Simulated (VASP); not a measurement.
These are PBE GGA, VASP's PBE PAW potentials (set 64) (plane waves; VASP) values and carry that method's errors.

VASP ran on this input.

File KPOINTS:
```
K-points
0
gamma
 11 11 11
0 0 0
```

INCAR:
```
! general
SYSTEM  = ZnNi
PREC    = Accurate
ENCUT   = 400   ! plane-wave cut-off (eV)
LREAL   = .FALSE.
LASPH   = .FALSE.

! electronic loop
EDIFF   = 1E-6
NELM    = 100   ! most electronic steps
ALGO    = Normal   ! blocked Davidson
LMAXMIX = 4   ! l cut-off of mixed one-centre charges

! smearing
ISMEAR  = 1   ! Methfessel-Paxton
SIGMA   = 0.1   ! width (eV)

! functional
GGA     = PE   ! PBE

! ions
ISIF    = 2

! output
LWAVE   = .FALSE.
LCHARG  = .FALSE.
```

### POSCAR
```
ZnNi
1
    2.8891300000     0.0000000000     0.0000000000
    0.0000000000     2.8891300000     0.0000000000
    0.0000000000     0.0000000000     2.8891300000
Zn Ni
1 1
Direct
  0.5000000000   0.5000000000   0.5000000000
  0.0000000000   0.0000000000   0.0000000000
```

POTCAR, in this order: Zn Ni (PBE.64 set). Program: vasp_std.

### Question
Predict the energy per atom (σ→0).

### Answer

```yaml
energy per atom (σ→0): -3528 meV/atom
```

**OSZICAR**
```
...
DAV:   6    -0.842909747326E+01   -0.52119E+00   -0.13007E+01  1789   0.663E+01    0.107E+01
DAV:   7    -0.707639527146E+01    0.13527E+01   -0.58706E+00  1849   0.696E+01    0.346E+00
DAV:   8    -0.706359410716E+01    0.12801E-01   -0.20930E-01  1882   0.706E+00    0.142E+00
DAV:   9    -0.705555692273E+01    0.80372E-02   -0.15267E-02  2052   0.184E+00    0.164E-01
DAV:  10    -0.705542786473E+01    0.12906E-03   -0.57217E-04  2315   0.394E-01    0.673E-02
DAV:  11    -0.705542428037E+01    0.35844E-05   -0.36057E-05  2207   0.906E-02    0.208E-02
DAV:  12    -0.705542347050E+01    0.80987E-06   -0.15376E-06  1578   0.136E-02
   1 F= -.70554235E+01 E0= -.70552347E+01  d E =-.566242E-03
```

The structure comes from a computed database's ZnNi entry (Pm-3m); how it stands against other phases isn't given here. The cell was not relaxed at this level. The run is one of a series of settings (LASPH = .FALSE. against the base run), some of them coarse on purpose. The run is not spin-polarised, so no magnetic state was tried.
